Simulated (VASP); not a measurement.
Output of a VASP run:

**OSZICAR**
```
       N       E                     dE             d eps       ncg     rms          rms(c)
DAV:   1     0.202935501531E+02    0.20294E+02   -0.49525E+03  2520   0.321E+02
DAV:   2    -0.460041891850E+02   -0.66298E+02   -0.63063E+02  3132   0.974E+01
DAV:   3    -0.486246449819E+02   -0.26205E+01   -0.25772E+01  3400   0.151E+01
DAV:   4    -0.486930531798E+02   -0.68408E-01   -0.68307E-01  3228   0.218E+00
DAV:   5    -0.486942294944E+02   -0.11763E-02   -0.11763E-02  3080   0.293E-01    0.128E+01
DAV:   6    -0.444784349405E+02    0.42158E+01   -0.11714E+00  4476   0.288E+00    0.881E+00
DAV:   7    -0.454131959049E+02   -0.93476E+00   -0.52104E-01  4288   0.330E+00    0.122E+00
DAV:   8    -0.450631665739E+02    0.35003E+00   -0.44681E-01  3812   0.213E+00    0.174E+00
DAV:   9    -0.441833146493E+02    0.87985E+00   -0.11931E-01  2804   0.138E+00    0.169E+00
DAV:  10    -0.445572039893E+02   -0.37389E+00   -0.13101E-01  2540   0.157E+00    0.946E-01
DAV:  11    -0.445410727394E+02    0.16131E-01   -0.27200E-02  2560   0.803E-01    0.114E+00
DAV:  12    -0.445259756298E+02    0.15097E-01   -0.41561E-03  3100   0.276E-01    0.889E-01
DAV:  13    -0.445933918269E+02   -0.67416E-01   -0.17874E-02  2552   0.573E-01    0.365E-01
DAV:  14    -0.445931487991E+02    0.24303E-03   -0.54789E-04  3112   0.878E-02    0.164E-01
DAV:  15    -0.445935833696E+02   -0.43457E-03   -0.94452E-05  2796   0.477E-02    0.989E-02
DAV:  16    -0.445936649703E+02   -0.81601E-04   -0.36112E-05  2856   0.279E-02    0.683E-02
DAV:  17    -0.445936698311E+02   -0.48608E-05   -0.93761E-06  3360   0.128E-02    0.545E-02
DAV:  18    -0.445935507337E+02    0.11910E-03   -0.43306E-05  2632   0.291E-02    0.430E-02
DAV:  19    -0.445937206837E+02   -0.16995E-03   -0.42287E-05  2636   0.277E-02    0.190E-02
DAV:  20    -0.445937317960E+02   -0.11112E-04   -0.53748E-06  2896   0.905E-03    0.136E-02
DAV:  21    -0.445937334281E+02   -0.16321E-05   -0.17130E-07  3284   0.194E-03    0.756E-03
DAV:  22    -0.445937326014E+02    0.82670E-06   -0.12670E-07  2816   0.165E-03    0.293E-03
DAV:  23    -0.445937334008E+02   -0.79944E-06   -0.69997E-08  2756   0.102E-03    0.243E-03
DAV:  24    -0.445937335449E+02   -0.14405E-06   -0.86773E-09  2360   0.379E-04    0.235E-03
DAV:  25    -0.445937336545E+02   -0.10967E-06   -0.10449E-08  2344   0.518E-04    0.163E-03
DAV:  26    -0.445937333614E+02    0.29318E-06   -0.54752E-09  1508   0.283E-04    0.110E-03
DAV:  27    -0.445937335294E+02   -0.16805E-06   -0.19199E-09  1484   0.198E-04    0.800E-04
DAV:  28    -0.445937334382E+02    0.91161E-07   -0.48257E-10  1448   0.808E-05
   1 F= -.44593733E+02 E0= -.44593733E+02  d E =-.385805E-23
 imaginary and real dielectric function
```

**OUTCAR**
```
------------------------ aborting loop because EDIFF is reached ----------------------------------------
  FORCE on cell =-STRESS in cart. coord.  units (eV):
  Direction    XX          YY          ZZ          XY          YZ          ZX
  --------------------------------------------------------------------------------------
  Total       -0.0007430     -0.0007430     -0.0007430      0.0000000      0.0000000     -0.0000000
  in kB       -0.0157580     -0.0157580     -0.0157580      0.0000000      0.0000000     -0.0000000
  external PRESSURE =      -0.0157580 kB  Pullay stress =       0.0000000 kB
  volume of cell :       75.55
      direct lattice vectors                 reciprocal lattice vectors
     0.000000000  3.355272675  3.355272675    -0.149019185  0.149019185  0.149019185
     3.355272675  0.000000000  3.355272675     0.149019185 -0.149019185  0.149019185
     3.355272675  3.355272675  0.000000000     0.149019185  0.149019185 -0.149019185
 POSITION                                       TOTAL-FORCE (eV/Angst)
 -----------------------------------------------------------------------------------
      0.00000      0.00000      0.00000         0.000000     -0.000000      0.000000
      3.35527      3.35527      3.35527        -0.000000      0.000000     -0.000000
 -----------------------------------------------------------------------------------
    total drift:                                0.000000     -0.000000     -0.000000
  FREE ENERGIE OF THE ION-ELECTRON SYSTEM (eV)
  ---------------------------------------------------
  free  energy   TOTEN  =       -44.5937334382 eV

  energy  without entropy=      -44.5937334382  energy(sigma->0) =      -44.59373344

 plasma frequency squared (from intraband transitions) (eV^2)
  --------------------------------------------------------------------------------------
       0.000       0.000       0.000
       0.000       0.000       0.000
       0.000       0.000       0.000

 plasma frequency squared (from interband transitions, int dw w eps(2)(w)) (eV^2)
  --------------------------------------------------------------------------------------
     292.194       0.000       0.000       0.000      -0.000      -0.000
       0.000      -0.000     292.194       0.000       0.000       0.000
      -0.000       0.000       0.000      -0.000     292.194       0.000
```
(Selected blocks of OUTCAR.)

File POSCAR:
```
SrTe
1
    0.0000000000     3.3552726752     3.3552726752
    3.3552726752     0.0000000000     3.3552726752
    3.3552726752     3.3552726752     0.0000000000
Sr Te
1 1
Direct
  0.0000000000   0.0000000000   0.0000000000
  0.5000000000   0.5000000000   0.5000000000
```

Problem. Reconstruct the remaining input files.

Solution. This is not unique; one that fits is the input of the run itself, r2SCAN meta-GGA, plane waves, VASP's PBE PAW potentials (set 64).

INCAR:
```
SYSTEM = SrTe
PREC = Accurate; ENCUT = 400; LREAL = .False.
LASPH = .True.; NBANDS = 36
EDIFF = 1E-7; NELM = 100; ALGO = Normal
LMAXMIX = 4; LMIXTAU = .True.
ISMEAR = 0; SIGMA = 0.01
METAGGA = R2SCAN
LWAVE = .False.; LCHARG = .False.; NEDOS = 1001
LOPTICS = .True.; LPEAD = .True.; CSHIFT = 0.1
```

File KPOINTS:
```
Automatic mesh
0
Gamma
  9 9 9
```

POTCAR, in this order: Sr_sv Te (PBE.64 set). Program: vasp_std.

The dielectric response may not be converged in the k-mesh; for small gaps it tends to come out too large.

The compound is SrTe in the rock salt structure. It was relaxed first.
